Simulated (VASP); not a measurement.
# KRbBr2 (CuAu-ordered zincblende type (invented)) (P-4m2) in VASP: further runs

The runs below take KRbBr2 (CuAu-ordered zincblende type (invented)) through single point, relaxation of cell and atoms, with PBEsol.

Program: VASP 6.6.1. These are calculated values, not measurements. Logs are shortened: lines on timing, memory, paths and dates and some standing lists are left out, and cuts for length are marked.

## 1. The cell of the first run

The structure is tetragonal, space group P-4m2 (No. 115). The conventional cell has a = 5.288 Å, b = 5.288 Å, c = 7.483 Å, α = 90.00°, β = 90.00°, γ = 90.00°. K (site symmetry -4m2) has 4 Br at 3.18 Å within 4.2 Å. Within 4.3 Å of Rb (site symmetry -4m2) lie 4 Br at 3.30 Å. Within 4.2 Å of Br (site symmetry 2mm) lie 2 K at 3.18 Å and 2 Rb at 3.30 Å.

## 2. Single point, PBEsol

Contents of INCAR:

```
SYSTEM = KRbBr2
PREC     = Accurate       ! precision mode
ENCUT    = 520            ! plane-wave cutoff, eV
EDIFF    = 1E-7           ! SCF threshold, eV
ISMEAR   = 0              ! smearing method
SIGMA    = 0.02           ! smearing width, eV
LREAL    = .FALSE.        ! projectors in reciprocal space
LASPH    = .TRUE.         ! aspherical terms in the spheres
NELM     = 80             ! most SCF steps
ALGO     = Normal         ! electronic algorithm
ISIF     = 2              ! what is computed and relaxed
LWAVE    = .FALSE.        ! write WAVECAR
LCHARG   = .FALSE.        ! write CHGCAR
GGA      = PS             ! functional
NBANDS   = 24             ! bands
```

Contents of KPOINTS:

```
regular mesh
0
G
  4 4 4
  0 0 0
```

Contents of POSCAR:

```
KRbBr2
1.0
    5.2878772773      0.0000000000      0.0000000000
    0.0000000000      5.2878772773      0.0000000000
    0.0000000000      0.0000000000      7.4825860756
K Rb Br
1 1 2
Direct
    0.0000000000      0.0000000000      0.0000000000
    0.5000000000      0.5000000000      0.5000000000
    0.0000000000      0.5000000000      0.2357743354
    0.5000000000      0.0000000000      0.7642256646
```

Potentials or basis: VASP PAW PBE potentials, release 64 (K_sv, Rb_sv, Br).

On the command line:

```sh
$ cat potpaw_PBE.64/K_sv/POTCAR potpaw_PBE.64/Rb_sv/POTCAR potpaw_PBE.64/Br/POTCAR > POTCAR
$ mpirun -np 1 vasp_std > vasp.out
```

OUTCAR:

```text
SYSTEM = KRbBr2
   PREC = Accurate
   ENCUT = 520
   EDIFF = 1E-7
   ISMEAR = 0
   LREAL = .FALSE.
   LASPH = .TRUE.
   NELM = 80
   ISIF = 2
   GGA = PS

 ion  position               nearest neighbor table
   1  0.000  0.000  0.000-   3 3.18   4 3.18   3 3.18   4 3.18
   2  0.500  0.500  0.500-   3 3.30   4 3.30   4 3.30   3 3.30
   3  0.000  0.500  0.236-   1 3.18   1 3.18   2 3.30   2 3.30
   4  0.500  0.000  0.764-   1 3.18   1 3.18   2 3.30   2 3.30

  LATTYP: Found a simple tetragonal cell.
 ALAT       =     5.2878772773
 C/A-ratio  =     1.4150453354

  Lattice vectors:

 A1 = (   5.2878772773,   0.0000000000,   0.0000000000)
 A2 = (   0.0000000000,   5.2878772773,   0.0000000000)
 A3 = (   0.0000000000,   0.0000000000,   7.4825860756)

Analysis of symmetry for initial positions (statically):
=====================================================================
 Subroutine PRICEL returns:
 Original cell was already a primitive cell.

 Routine SETGRP: Setting up the symmetry group for a
 simple tetragonal supercell.

 Subroutine GETGRP returns: Found  8 space group operations
 (whereof  8 operations were pure point group operations)
 out of a pool of 16 trial point group operations.

The static configuration has the point symmetry D_2d.

Analysis of symmetry for dynamics (positions and initial velocities):
=====================================================================
 Subroutine PRICEL returns:
 Original cell was already a primitive cell.

 Routine SETGRP: Setting up the symmetry group for a
 simple tetragonal supercell.

 Subroutine GETGRP returns: Found  8 space group operations
 (whereof  8 operations were pure point group operations)
 out of a pool of 16 trial point group operations.

The dynamic configuration has the point symmetry D_2d.

 Subroutine INISYM returns: Found  8 space group operations
 (whereof  8 operations are pure point group operations),
 and found     1 'primitive' translations

----------------------------------------------------------------------------------------

                                     Primitive cell

  volume of cell :     209.2254

  direct lattice vectors                    reciprocal lattice vectors
     5.287877277  0.000000000  0.000000000     0.189111802  0.000000000  0.000000000
     0.000000000  5.287877277  0.000000000     0.000000000  0.189111802  0.000000000
     0.000000000  0.000000000  7.482586076     0.000000000  0.000000000  0.133643635

  length of vectors
     5.287877277  5.287877277  7.482586076     0.189111802  0.189111802  0.133643635

  position of ions in fractional coordinates (direct lattice)
     0.000000000  0.000000000  0.000000000
     0.500000000  0.500000000  0.500000000
     0.000000000  0.500000000  0.235774335
     0.500000000  0.000000000  0.764225665

  ion indices of the primitive-cell ions
   primitive index   ion index
                 1           1
                 2           2
                 3           3
                 4           4

----------------------------------------------------------------------------------------

 KPOINTS: regular mesh

Automatic generation of k-mesh.
 Grid dimensions read from file:
 generate k-points for:    4    4    4

 Generating k-lattice:

  Cartesian coordinates                     Fractional coordinates (reciprocal lattice)
     0.047277950  0.000000000  0.000000000     0.250000000  0.000000000  0.000000000
     0.000000000  0.047277950  0.000000000     0.000000000  0.250000000  0.000000000
     0.000000000  0.000000000  0.033410909     0.000000000  0.000000000  0.250000000

  Length of vectors
     0.047277950  0.047277950  0.033410909

  Shift w.r.t. Gamma in fractional coordinates (k-lattice)
     0.000000000  0.000000000  0.000000000

 Subroutine IBZKPT returns following result:
 ===========================================

 Found     18 irreducible k-points:

 Following reciprocal coordinates:
            Coordinates               Weight
  0.000000  0.000000  0.000000      1.000000
  0.250000  0.000000  0.000000      4.000000
  0.500000  0.000000  0.000000      2.000000
  0.250000  0.250000  0.000000      4.000000
  0.500000  0.250000  0.000000      4.000000
  0.500000  0.500000  0.000000      1.000000
[... 10 lines left out ...]
  0.500000  0.250000  0.500000      4.000000
  0.500000  0.500000  0.500000      1.000000
   k-points           NKPTS =     18   k-points in BZ     NKDIM =     18   number of bands    NBANDS=     24
   number of dos      NEDOS =    301   number of ions     NIONS =      4
   total plane-waves  NPLWV =  89600
   dimension x,y,z NGX =    40 NGY =   40 NGZ =   56
   dimension x,y,z NGXF=    80 NGYF=   80 NGZF=  112
   ions per type =               1   1   2
   NGX,Y,Z   is equivalent  to a cutoff of  12.58, 12.58, 12.44 a.u.
   NGXF,Y,Z  is equivalent  to a cutoff of  25.15, 25.15, 24.88 a.u.
 SYSTEM =  KRbBr2
   PREC   = accura    normal or accurate (medium, high low for compatibility)
   ISTART =      0    job   : 0-new  1-cont  2-samecut
   ICHARG =      2    charge: 1-file 2-atom 10-const
   ISPIN  =      1    spin polarized calculation?
   LNONCOLLINEAR =      F non collinear calculations
   LSORBIT =      F    spin-orbit coupling
   LASPH  =      T    aspherical Exc in radial PAW
   ENCUT  =  520.0 eV  38.22 Ry    6.18 a.u.   9.83  9.83 13.91*2*pi/ulx,y,z
   NELM   =     80;   NELMIN=  2; NELMDL= -5     # of ELM steps
   EDIFF  = 0.1E-06   stopping-criterion for ELM
   LREAL  =      F    real-space projection
   EDIFFG = 0.1E-05   stopping-criterion for IOM
   NSW    =      0    number of steps for IOM
   IBRION =     -1    ionic relax: 0-MD 1-quasi-New 2-CG
   NFREE  =      0    steps in history (QN), initial steepest desc. (CG)
   ISIF   =      2    stress and relaxation
   ISYM   =      2    0-nonsym 1-usesym 2-fastsym
   POTIM  = 0.5000    time-step for ionic-motion
   TEBEG  =    0.0;   TEEND  =   0.0 temperature during run
   PSTRESS=    0.0 pullay stress
   NELECT =      32.0000    total number of electrons
   NUPDOWN=      -1.0000    fix difference up-down
   EMIN   =  10.00;   EMAX   =-10.00  energy-range for DOS
   EFERMI =   0.00;   METHOD = LEGACY
   ISMEAR =     0;   SIGMA  =   0.02  broadening in eV -4-tet -1-fermi 0-gaus
   EFERMI_NEDOS =   21; number of points for ismear=-14 and -15
   IALGO  =     38    algorithm
   IMIX   =      4    mixing-type and parameters
     AMIX     =   0.40;   BMIX     =  1.00
     AMIX_MAG =   1.60;   BMIX_MAG =  1.00
  volume/ion in A,a.u.               =      52.31       352.98
  Fermi-wavevector in a.u.,A,eV,Ry     =   0.875494  1.654444 10.428734  0.766490
  Thomas-Fermi vector in A             =   1.995173
   LORBIT       =      0    0 simple, 1 ext, 2 COOP (PROOUT), +10 PAW based schemes
   GGA     = PS    functional components
   LHFCALC =     F    Hartree Fock is set to
   AEXX    =    0.0000 exact exchange contribution
   IVDW    =     0    specifies the selected vdW correction
   LEPSILON=     F    determine dielectric tensor
   LRPA    =     F    only Hartree local field effects (RPA)
 non-spin polarized calculation
 Gauss-broadening in eV      SIGMA  =   0.02
  energy-cutoff  :      520.00
  volume of cell :      209.23
 maximum number of plane-waves:      5664
 NGX is ok and might be reduce to    40
   NGX = 19   NGY = 19   NGZ = 27

 number of electron      31.9999996 magnetization

 Free energy of the ion-electron system (eV)
  ---------------------------------------------------
  ext. energy  EPLUGINS =         0.00000000
  ---------------------------------------------------
  free energy    TOTEN  =       -12.35515239 eV

  energy without entropy =      -12.35515239  energy(sigma->0) =      -12.35515239

 E-fermi :  -2.9253     XC(G=0):  -5.9808

 val. band max:       -3.0143285713   @ k =   0.5000   0.5000   0.0000
 cond. band min:       1.1464805266   @ k =   0.0000   0.0000   0.0000
 fundamental gap:      4.1608090979
 Fermi energy:        -2.9252976580

 k-point     1 :       0.0000    0.0000    0.0000
  band No.  band energies     occupation
      1     -30.7285      2.00000
      2     -27.4987      2.00000
      3     -15.1367      2.00000
      4     -14.9785      2.00000
      5     -14.3005      2.00000
      6     -14.3005      2.00000
[... 16 lines left out ...]
     23       6.1946      0.00000
     24       6.1982      0.00000

 k-point     2 :       0.2500    0.0000    0.0000
  band No.  band energies     occupation
      1     -30.7283      2.00000
      2     -27.4981      2.00000
      3     -15.1373      2.00000
      4     -15.0288      2.00000
      5     -14.2999      2.00000
      6     -14.2638      2.00000
[... 16 lines left out ...]
     23       5.4501      0.00000
     24       6.1230      0.00000

 k-point     3 :       0.5000    0.0000    0.0000
  band No.  band energies     occupation
      1     -30.7281      2.00000
      2     -27.4976      2.00000
      3     -15.1348      2.00000
      4     -15.0773      2.00000
      5     -14.2993      2.00000
      6     -14.2360      2.00000
[... 16 lines left out ...]
     23       4.8819      0.00000
     24       5.0187      0.00000

 k-point     4 :       0.2500    0.2500    0.0000
  band No.  band energies     occupation
      1     -30.7281      2.00000
      2     -27.4976      2.00000
      3     -15.1401      2.00000
      4     -15.0708      2.00000
      5     -14.3141      2.00000
      6     -14.2117      2.00000
[... 16 lines left out ...]
     23       5.7096      0.00000
     24       5.8658      0.00000

 k-point     5 :       0.5000    0.2500    0.0000
  band No.  band energies     occupation
      1     -30.7279      2.00000
      2     -27.4970      2.00000
      3     -15.1401      2.00000
      4     -15.1125      2.00000
      5     -14.3164      2.00000
      6     -14.1809      2.00000
[... 16 lines left out ...]
     23       5.7664      0.00000
     24       5.8798      0.00000

 k-point     6 :       0.5000    0.5000    0.0000
  band No.  band energies     occupation
      1     -30.7276      2.00000
      2     -27.4964      2.00000
      3     -15.1455      2.00000
      4     -15.1455      2.00000
      5     -14.3208      2.00000
      6     -14.1407      2.00000
[... 16 lines left out ...]
     23       6.1244      0.00000
     24       6.2353      0.00000
[... 217 lines left out ...]
 k-point    15 :       0.5000    0.0000    0.5000
  band No.  band energies     occupation
      1     -30.7281      2.00000
      2     -27.4976      2.00000
      3     -15.1354      2.00000
      4     -15.0782      2.00000
      5     -14.2992      2.00000
      6     -14.2343      2.00000
[... 16 lines left out ...]
     23       5.1075      0.00000
     24       5.1101      0.00000

 k-point    16 :       0.2500    0.2500    0.5000
  band No.  band energies     occupation
      1     -30.7281      2.00000
      2     -27.4976      2.00000
      3     -15.1252      2.00000
      4     -15.0876      2.00000
      5     -14.3141      2.00000
      6     -14.2143      2.00000
[... 16 lines left out ...]
     23       4.8929      0.00000
     24       4.9464      0.00000

 k-point    17 :       0.5000    0.2500    0.5000
  band No.  band energies     occupation
      1     -30.7279      2.00000
      2     -27.4970      2.00000
      3     -15.1400      2.00000
      4     -15.1125      2.00000
      5     -14.3164      2.00000
      6     -14.1807      2.00000
[... 16 lines left out ...]
     23       5.2222      0.00000
     24       5.2640      0.00000

 k-point    18 :       0.5000    0.5000    0.5000
  band No.  band energies     occupation
      1     -30.7276      2.00000
      2     -27.4964      2.00000
      3     -15.1447      2.00000
      4     -15.1447      2.00000
      5     -14.3209      2.00000
      6     -14.1418      2.00000
[... 16 lines left out ...]
     23       5.7016      0.00000
     24       5.7016      0.00000

------------------------ aborting loop because EDIFF is reached ----------------------------------------

  FORCE on cell =-STRESS in cart. coord.  units (eV):
  Direction    XX          YY          ZZ          XY          YZ          ZX
  --------------------------------------------------------------------------------------
  -------------------------------------------------------------------------------------
  Total        0.0155899      0.0155899      0.0070674      0.0000000      0.0000000     -0.0000000
  in kB        0.1193825      0.1193825      0.0541196      0.0000000      0.0000000     -0.0000000
  external PRESSURE =       0.0976282 kB  Pullay stress =       0.0000000 kB

 VOLUME and BASIS-vectors are now :
 -----------------------------------------------------------------------------
  energy-cutoff  :      520.00
  volume of cell :      209.23
      direct lattice vectors                 reciprocal lattice vectors
     5.287877277  0.000000000  0.000000000     0.189111802  0.000000000  0.000000000
     0.000000000  5.287877277  0.000000000     0.000000000  0.189111802  0.000000000
     0.000000000  0.000000000  7.482586076     0.000000000  0.000000000  0.133643635

 POSITION                                       TOTAL-FORCE (eV/Angst)
 -----------------------------------------------------------------------------------
      0.00000      0.00000      0.00000         0.000000     -0.000000      0.000000
      2.64394      2.64394      3.74129        -0.000000      0.000000      0.000000
      0.00000      2.64394      1.76420        -0.000000     -0.000000      0.005022
      2.64394      0.00000      5.71838         0.000000     -0.000000     -0.005022
 -----------------------------------------------------------------------------------
    total drift:                                0.000000      0.000000     -0.000000

  FREE ENERGIE OF THE ION-ELECTRON SYSTEM (eV)
  ---------------------------------------------------
  free  energy   TOTEN  =       -12.3551523938 eV

  energy  without entropy=      -12.3551523938  energy(sigma->0) =      -12.35515239
```

Run time: 68 s. Hardware: 1 thread of Intel Xeon Platinum 8488C (Sapphire Rapids), shared host; peak memory 0.31 GiB.

Results:

```yaml
Free_energy: -12.3552 eV
Pressure: 0.0 GPa
Largest_force: 0.005 eV/Å
Band_gap_on_the_k_mesh: 4.16 eV (least direct gap 4.23 eV)
```

Forces in eV/Å, atoms in the order of the input:
```
K    0.000  0.000  0.000
Rb   0.000  0.000  0.000
Br   0.000  0.000  0.005
Br   0.000  0.000 -0.005
```

Caveat: the PAW data sets were made with another functional, which shifts forces and pressure a little. A k mesh can miss the band edges.

## 3. Relaxation of cell and atoms, PBEsol

This run uses another cell than the first one, of 53.59 Å³/atom.

Contents of INCAR:

```
PREC = Accurate
ENCUT = 600
EDIFF = 1E-6
ISMEAR = 0
SIGMA = 0.02
LREAL = False
LASPH = True
NELM = 80
ALGO = Normal
ISIF = 3
LWAVE = False
LCHARG = False
GGA = PS
IBRION = 2
NSW = 100
EDIFFG = -0.005
```

Contents of KPOINTS:

```
Automatic mesh
0
Gamma
  4 4 4
```

Contents of POSCAR:

```
KRbBr2
1.0
    5.3317200000      0.0000000000      0.0000000000
    0.0000000000      5.3317200000      0.0000000000
    0.0000000000      0.0000000000      7.5401900000
K Rb Br
1 1 2
Direct
    0.0000000000      0.0000000000      0.0000000000
    0.5000000000      0.5000000000      0.5000000000
    0.0000000000      0.5000000000      0.2500000000
    0.5000000000      0.0000000000      0.7500000000
```

Potentials or basis: VASP PAW PBE potentials, release 64 (K_sv, Rb_sv, Br).

On the command line:

```sh
$ cat potpaw_PBE.64/K_sv/POTCAR potpaw_PBE.64/Rb_sv/POTCAR potpaw_PBE.64/Br/POTCAR > POTCAR
$ mpirun -np 1 vasp_std > vasp.out
```

Run time: 7.5 min. Hardware: 1 thread of Intel Xeon Platinum 8488C (Sapphire Rapids), shared host; peak memory 0.46 GiB.

Results (log left out):

```
Free energy                           : -12.3554 eV
Relaxed volume                        : 52.39 Å³/atom
Relaxed cell                          : a = 5.290 Å, b = 5.290 Å, c = 7.489 Å, α = 90.00°, β = 90.00°, γ = 90.00°
Space group after relaxing (to 0.1 Å) : P-4m2 (No. 115)
Energy gained by relaxing             : 5.7 meV/atom
Ionic steps                           : 8
Pressure after relaxing               : 0.0 GPa
Band gap on the k mesh                : 4.16 eV (least direct gap 4.23 eV)
```

The path:
| step | energy change (eV) | largest force (eV/Å) | pressure (GPa) | volume (Å³) |
| --- | --- | --- | --- | --- |
| 1 | 0.0000 | 0.1941 | -0.14 | 214.35 |
| 2 | -0.0046 | 0.1812 | -0.09 | 212.85 |
| 3 | -0.0137 | 0.1370 | 0.08 | 208.42 |
| 4 | -0.0078 | 0.0333 | 0.51 | 199.73 |
| 5 | -0.0154 | 0.1066 | 0.21 | 205.60 |
| 6 | -0.0200 | 0.0666 | 0.13 | 207.06 |
| 7 | -0.0229 | 0.0075 | -0.02 | 209.86 |
| 8 | -0.0230 | 0.0011 | 0.00 | 209.57 |

Final structure:
```
K Rb Br
1.0
     5.28999    0.00000    0.00000
     0.00000    5.28999    0.00000
     0.00000    0.00000    7.48878
K Rb Br
1 1 2
Direct
  0.00000 0.00000 0.00000
  0.50000 0.50000 0.50000
  0.00000 0.50000 0.23610
  0.50000 0.00000 0.76390
```

Levels at points of the mesh, in eV from the valence-band top:
| k point | band 14 | band 15 | band 16 | band 17 | band 18 | band 19 |
| --- | --- | --- | --- | --- | --- | --- |
| (0.00, 0.00, 0.00) | -0.13 | -0.07 | -0.07 | 4.16 | 5.99 | 6.88 |
| (0.50, 0.00, 0.00) | -0.16 | -0.13 | -0.07 | 5.98 | 6.02 | 7.30 |
| (0.50, 0.50, 0.00) | -0.08 | -0.08 | 0.00 | 6.02 | 6.02 | 6.68 |
| (0.00, 0.00, 0.50) | -0.16 | -0.06 | -0.06 | 5.25 | 5.37 | 6.96 |
| (0.50, 0.00, 0.50) | -0.12 | -0.07 | -0.07 | 6.36 | 6.44 | 6.74 |
| (0.50, 0.50, 0.50) | -0.21 | -0.08 | -0.08 | 6.19 | 6.19 | 6.69 |

Caveat: the PAW data sets were made with another functional, which shifts forces and pressure a little. A k mesh can miss the band edges.
